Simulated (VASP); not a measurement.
# Mn2C (P4/mmm) in VASP: relaxation of cell and atoms with PBE

Aim: the relaxation of cell and atoms of Mn2C with PBE.

All numbers are computed with VASP 6.6.1; they aren't measurements. Logs are shortened: lines on timing, memory, paths and dates and some standing lists are left out, and cuts for length are marked.

### 1 The structure

The structure is tetragonal, space group P4/mmm (No. 123). The conventional cell has a = 3.776 Å, b = 3.776 Å, c = 2.488 Å, α = 90.00°, β = 90.00°, γ = 90.00°. Around Mn (site symmetry mmm) lie 4 C at 2.26 Å and 2 Mn at 2.49 Å. C (site symmetry 4/mmm) has 8 Mn at 2.26 Å and 2 C at 2.49 Å as nearest neighbours.

The cell was built by a generator and needn't be a form met in nature.

### 2 Relaxation of cell and atoms, PBE, collinear spin, ferromagnetic start

INCAR reads:

```
PREC = Normal
ENCUT = 520
EDIFF = 1E-4
ISMEAR = 0
SIGMA = 0.15
LREAL = False
LASPH = True
NELM = 60
ALGO = Fast
ISIF = 3
LWAVE = False
LCHARG = False
ISPIN = 2
MAGMOM = 4 4 0
LORBIT = 11
LMAXMIX = 4
GGA = PE
IBRION = 2
NSW = 24
EDIFFG = -0.08
```

KPOINTS reads:

```
Automatic mesh
0
Gamma
  6 6 8
```

POSCAR reads:

```
Mn2C
1.0
    3.7763583200      0.0000000000      0.0000000000
    0.0000000000      3.7763583200      0.0000000000
    0.0000000000      0.0000000000      2.4876997600
Mn C
2 1
Direct
    0.0000000000      0.5000000000      0.5000000000
    0.5000000000      0.0000000000      0.5000000000
    0.0000000000      0.0000000000      0.0000000000
```

Potentials or basis: VASP PAW PBE potentials, release 64 (Mn_pv, C).

Run with:

```console
cat potpaw_PBE.64/Mn_pv/POTCAR potpaw_PBE.64/C/POTCAR > POTCAR
mpirun -np 1 vasp_std > vasp.out
```

OUTCAR:

```text
PREC = Normal
   ENCUT = 520
   EDIFF = 1E-4
   ISMEAR = 0
   LREAL = False
   LASPH = True
   NELM = 60
   ISIF = 3
   ISPIN = 2
   LORBIT = 11
   GGA = PE
   IBRION = 2
   NSW = 24
   EDIFFG = -0.08

 ion  position               nearest neighbor table
   1  0.000  0.500  0.500-   3 2.26   3 2.26   3 2.26   3 2.26   2 2.67   2 2.67   2 2.67   2 2.67

   2  0.500  0.000  0.500-   3 2.26   3 2.26   3 2.26   3 2.26   1 2.67   1 2.67   1 2.67   1 2.67

   3  0.000  0.000  0.000-   1 2.26   2 2.26   1 2.26   2 2.26   1 2.26   1 2.26   2 2.26   2 2.26

  LATTYP: Found a simple tetragonal cell.
 ALAT       =     3.7763583200
 C/A-ratio  =     0.6587562803

  Lattice vectors:

 A1 = (   3.7763583200,   0.0000000000,   0.0000000000)
 A2 = (   0.0000000000,   3.7763583200,   0.0000000000)
 A3 = (   0.0000000000,   0.0000000000,   2.4876997600)

Analysis of symmetry for initial positions (statically):
=====================================================================
 Subroutine PRICEL returns:
 Original cell was already a primitive cell.

 Routine SETGRP: Setting up the symmetry group for a
 simple tetragonal supercell.

 Subroutine GETGRP returns: Found 16 space group operations
 (whereof 16 operations were pure point group operations)
 out of a pool of 16 trial point group operations.

The static configuration has the point symmetry D_4h.

Analysis of symmetry for dynamics (positions and initial velocities):
=====================================================================
 Subroutine PRICEL returns:
 Original cell was already a primitive cell.

 Routine SETGRP: Setting up the symmetry group for a
 simple tetragonal supercell.

 Subroutine GETGRP returns: Found 16 space group operations
 (whereof 16 operations were pure point group operations)
 out of a pool of 16 trial point group operations.

The dynamic configuration has the point symmetry D_4h.

Analysis of structural, dynamic, and magnetic symmetry:
=====================================================================
 Subroutine PRICEL returns:
 Original cell was already a primitive cell.

 Routine SETGRP: Setting up the symmetry group for a
 simple tetragonal supercell.

 Subroutine GETGRP returns: Found 16 space group operations
 (whereof 16 operations were pure point group operations)
 out of a pool of 16 trial point group operations.

The overall configuration has the point symmetry D_4h.

 Subroutine INISYM returns: Found 16 space group operations
 (whereof 16 operations are pure point group operations),
 and found     1 'primitive' translations

----------------------------------------------------------------------------------------

                                     Primitive cell

  volume of cell :      35.4768

  direct lattice vectors                    reciprocal lattice vectors
     3.776358320  0.000000000  0.000000000     0.264805380  0.000000000  0.000000000
     0.000000000  3.776358320  0.000000000     0.000000000  0.264805380  0.000000000
     0.000000000  0.000000000  2.487699760     0.000000000  0.000000000  0.401977769

  length of vectors
     3.776358320  3.776358320  2.487699760     0.264805380  0.264805380  0.401977769

  position of ions in fractional coordinates (direct lattice)
     0.000000000  0.500000000  0.500000000
     0.500000000  0.000000000  0.500000000
     0.000000000  0.000000000  0.000000000

  ion indices of the primitive-cell ions
   primitive index   ion index
                 1           1
                 2           2
                 3           3

----------------------------------------------------------------------------------------

 KPOINTS: Automatic mesh

Automatic generation of k-mesh.
 Grid dimensions read from file:
 generate k-points for:    6    6    8

 Generating k-lattice:

  Cartesian coordinates                     Fractional coordinates (reciprocal lattice)
     0.044134230  0.000000000  0.000000000     0.166666667  0.000000000  0.000000000
     0.000000000  0.044134230  0.000000000     0.000000000  0.166666667  0.000000000
     0.000000000  0.000000000  0.050247221     0.000000000  0.000000000  0.125000000

  Length of vectors
     0.044134230  0.044134230  0.050247221

  Shift w.r.t. Gamma in fractional coordinates (k-lattice)
[... 39 lines left out ...]
   ions per type =               2   1
   NGX,Y,Z   is equivalent  to a cutoff of  10.57, 10.57,  9.36 a.u.
   NGXF,Y,Z  is equivalent  to a cutoff of  21.13, 21.13, 18.71 a.u.
 SYSTEM =  unknown system
   PREC   = normal    normal or accurate (medium, high low for compatibility)
   ISTART =      0    job   : 0-new  1-cont  2-samecut
   ICHARG =      2    charge: 1-file 2-atom 10-const
   ISPIN  =      2    spin polarized calculation?
   LNONCOLLINEAR =      F non collinear calculations
   LSORBIT =      F    spin-orbit coupling
   LASPH  =      T    aspherical Exc in radial PAW
   ENCUT  =  520.0 eV  38.22 Ry    6.18 a.u.   7.02  7.02  4.63*2*pi/ulx,y,z
   NELM   =     60;   NELMIN=  2; NELMDL= -5     # of ELM steps
   EDIFF  = 0.1E-03   stopping-criterion for ELM
   LREAL  =      F    real-space projection
   EDIFFG = -.8E-01   stopping-criterion for IOM
   NSW    =     24    number of steps for IOM
   IBRION =      2    ionic relax: 0-MD 1-quasi-New 2-CG
   NFREE  =      1    steps in history (QN), initial steepest desc. (CG)
   ISIF   =      3    stress and relaxation
   ISYM   =      2    0-nonsym 1-usesym 2-fastsym
   POTIM  = 0.5000    time-step for ionic-motion
   TEBEG  =    0.0;   TEEND  =   0.0 temperature during run
   PSTRESS=    0.0 pullay stress
   NELECT =      30.0000    total number of electrons
   NUPDOWN=      -1.0000    fix difference up-down
   EMIN   =  10.00;   EMAX   =-10.00  energy-range for DOS
   EFERMI =   0.00;   METHOD = LEGACY
   ISMEAR =     0;   SIGMA  =   0.15  broadening in eV -4-tet -1-fermi 0-gaus
   EFERMI_NEDOS =   21; number of points for ismear=-14 and -15
   IALGO  =     68    algorithm
   IMIX   =      4    mixing-type and parameters
     AMIX     =   0.40;   BMIX     =  1.00
     AMIX_MAG =   1.60;   BMIX_MAG =  1.00
  volume/ion in A,a.u.               =      11.83        79.80
  Fermi-wavevector in a.u.,A,eV,Ry     =   1.548105  2.925495 32.608126  2.396630
  Thomas-Fermi vector in A             =   2.653103
   LORBIT       =     11    0 simple, 1 ext, 2 COOP (PROOUT), +10 PAW based schemes
   GGA     = PE    functional components
   LHFCALC =     F    Hartree Fock is set to
   AEXX    =    0.0000 exact exchange contribution
   IVDW    =     0    specifies the selected vdW correction
   LEPSILON=     F    determine dielectric tensor
   LRPA    =     F    only Hartree local field effects (RPA)
 conjugate gradient relaxation of ions
 spin polarized calculation
 RMM-DIIS sequential band-by-band and
 Gauss-broadening in eV      SIGMA  =   0.15
  energy-cutoff  :      520.00
  volume of cell :       35.48
 maximum number of plane-waves:       976
   NGX = 15   NGY = 15   NGZ =  9

--------------------------------------- Ionic step        1  -------------------------------------------

 number of electron      30.0000058 magnetization       4.8014271

 Free energy of the ion-electron system (eV)
  ---------------------------------------------------
  ext. energy  EPLUGINS =         0.00000000
  ---------------------------------------------------
  free energy    TOTEN  =       -25.20090711 eV

  energy without entropy =      -25.18217233  energy(sigma->0) =      -25.19153972

------------------------ aborting loop because EDIFF is reached ----------------------------------------

  FORCE on cell =-STRESS in cart. coord.  units (eV):
  Direction    XX          YY          ZZ          XY          YZ          ZX
  --------------------------------------------------------------------------------------
  -------------------------------------------------------------------------------------
  Total       -8.0578406     -8.0578406     -0.6218267      0.0000000      0.0000000      0.0000000
  in kB     -363.9023810   -363.9023810    -28.0824887      0.0000000      0.0000000      0.0000000
  external PRESSURE =    -251.9624169 kB  Pullay stress =       0.0000000 kB
[... 24 lines left out ...]
--------------------------------------- Ionic step        2  -------------------------------------------

 number of electron      29.9999909 magnetization       3.5991289

 E-fermi :  11.0613     XC(G=0): -13.8958

 val. band max:       11.0559795979   @ k =   0.3333   0.3333   0.3750
 cond. band min:      11.0828408207   @ k =   0.1667   0.1667   0.0000
 fundamental gap:      0.0268612228
 Fermi energy:        11.0613356416

 spin component 1

 k-point     1 :       0.0000    0.0000    0.0000
  band No.  band energies     occupation
      1     -38.3011      1.00000
      2     -38.3011      1.00000
      3     -37.8329      1.00000
      4     -37.6872      1.00000
      5     -37.6081      1.00000
      6     -37.6081      1.00000
[... 1310 lines left out ...]
  FREE ENERGIE OF THE ION-ELECTRON SYSTEM (eV)
  ---------------------------------------------------
  free  energy   TOTEN  =       -26.0394394483 eV

  energy  without entropy=      -26.0140051338  energy(sigma->0) =      -26.02672229

[... ionic steps 4 to 7 ...]

--------------------------------------- Ionic step        8  -------------------------------------------

 number of electron      30.0000007 magnetization       4.2421173

------------------------ aborting loop because EDIFF is reached ----------------------------------------
[... 69 lines left out ...]
--------------------------------------- Ionic step       10  -------------------------------------------

 number of electron      29.9999987 magnetization       4.2336219

 Free energy of the ion-electron system (eV)
  ---------------------------------------------------
  ext. energy  EPLUGINS =         0.00000000
  ---------------------------------------------------
  free energy    TOTEN  =       -26.08028224 eV

  energy without entropy =      -26.05707542  energy(sigma->0) =      -26.06867883

 E-fermi :   9.5216     XC(G=0): -13.2339

 val. band max:        9.5196844262   @ k =   0.0000   0.0000   0.2500
 cond. band min:       9.5250238930   @ k =   0.0000   0.0000   0.5000
 fundamental gap:      0.0053394667
 Fermi energy:         9.5215557468

 spin component 1

 k-point     1 :       0.0000    0.0000    0.0000
  band No.  band energies     occupation
      1     -39.7765      1.00000
      2     -39.7765      1.00000
      3     -39.4587      1.00000
      4     -39.3644      1.00000
      5     -39.2710      1.00000
      6     -39.2710      1.00000
[... 1273 lines left out ...]
  FREE ENERGIE OF THE ION-ELECTRON SYSTEM (eV)
  ---------------------------------------------------
  free  energy   TOTEN  =       -26.0802822382 eV

  energy  without entropy=      -26.0570754159  energy(sigma->0) =      -26.06867883

 reached required accuracy - stopping structural energy minimisation

 total charge

# of ion       s       p       d       tot
------------------------------------------
    1        0.349   6.361   5.218  11.929
    2        0.349   6.361   5.218  11.929
    3        0.852   1.478   0.000   2.330
--------------------------------------------------
tot          1.551  14.200  10.437  26.187

 magnetization (x)

# of ion       s       p       d       tot
------------------------------------------
    1        0.016   0.024   2.103   2.144
    2        0.016   0.024   2.103   2.144
    3       -0.020  -0.113   0.000  -0.133
--------------------------------------------------
tot          0.012  -0.064   4.207   4.154
```

Run time: 2.1 min. Hardware: 1 thread of Intel Xeon Platinum 8488C (Sapphire Rapids), shared host; peak memory 0.17 GiB.

What came out:

```
Free energy                                           : -26.0803 eV
Relaxed volume                                        : 9.93 Å³/atom
Relaxed cell                                          : a = 3.426 Å, b = 3.426 Å, c = 2.539 Å, α = 90.00°, β = 90.00°, γ = 90.00°
Space group after relaxing (to 0.05 Å)                : P4/mmm (No. 123)
Energy gained by relaxing                             : 293.1 meV/atom
Ionic steps                                           : 10
Pressure after relaxing                               : 0.3 GPa
Band gap on the k mesh                                : none (metal or under the smearing width)
Net moment                                            : 4.23 μB per cell
Site moments                                          : Mn +2.14; C -0.13 μB
Valence electrons inside the program's atomic spheres : Mn 11.93; C 2.33
```

Step by step:
```csv
step,energy change (eV),largest force (eV/Å),pressure (GPa),volume (Å³)
1,0.0000,0.0000,-25.20,35.48
2,-0.5736,0.0000,33.37,26.61
3,-0.8385,0.0000,4.92,29.28
4,-0.8740,0.0000,0.10,29.96
5,-0.8796,0.0000,1.15,29.77
6,-0.8796,0.0000,1.39,29.78
7,-0.8782,0.0000,0.26,29.87
8,-0.8795,0.0000,0.73,29.81
9,-0.8796,0.0000,0.02,29.79
10,-0.8794,0.0000,0.32,29.80
```

Final structure:
```xyz
3
Lattice="3.4261 0.0000 0.0000 0.0000 3.4261 0.0000 0.0000 0.0000 2.5387" Properties=species:S:1:pos:R:3 pbc="T T T"
Mn    0.0000    1.7130    1.2694
Mn    1.7130    3.4261    1.2694
C     0.0000    0.0000    0.0000
```

Caveat: the volume moved by over 15 % at a fixed basis, so the end points are rough; the relaxation stopped at a loose force limit of 0.08 eV/Å, so its end isn't a converged minimum.
